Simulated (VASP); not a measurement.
Level of theory: PBE GGA, VASP's PBE PAW potentials (set 64) (plane waves; VASP).

VASP input:

**KPOINTS**
```
Regular mesh
0
Gamma
 9 9 6
0 0 0
```

**INCAR**
```
# general
SYSTEM =PtTe2
PREC   =Accurate
ENCUT  =500   # plane-wave cut-off (eV)
LREAL  =.FALSE.
LASPH  =.TRUE.   # aspherical one-centre terms

# electronic loop
EDIFF  =1E-6
NELM   =100   # most electronic steps
ALGO   =Normal   # blocked Davidson
LMAXMIX=6   # l cut-off of mixed one-centre charges

# smearing
ISMEAR =1
SIGMA  =0.1   # width (eV)

# functional
GGA    =PE   # PBE

# ions
IBRION =2
NSW    =40   # most ionic steps
ISIF   =3   # ions, shape and volume
EDIFFG =-0.02
PSTRESS=50   # kbar

# output
LWAVE  =.FALSE.
LCHARG =.FALSE.
```

POSCAR:
```
PtTe2
1.0
  2.0420442728  -3.5369240395   0.0000000000
  2.0420442728   3.5369240395   0.0000000000
  0.0000000000   0.0000000000   5.3828961493
Te Pt
2 1
direct
  0.3333330000   0.6666670000   0.2532536972
  0.6666670000   0.3333330000   0.7467463028
  0.0000000000   0.0000000000   0.0000000000
```

POTCAR, in this order: Te Pt (PBE.64 set). Program: vasp_std.

Task: What will the output report for the number of irreducible k-points (NKPTS), largest plane-wave count, number of space-group operations, FFT grid (NGX, NGY, NGZ)?

Result: 
```yaml
number of irreducible k-points (NKPTS): 62
largest_plane_wave_count: 1993
number_of_space_group_operations: 12
FFT grid (NGX, NGY, NGZ): 30 × 30 × 40
```

The compound is PtTe2 in the 1T layered structure. This run relaxes it under an external pressure of 5 GPa. Symmetry was kept, so distortions that lower it aren't found.
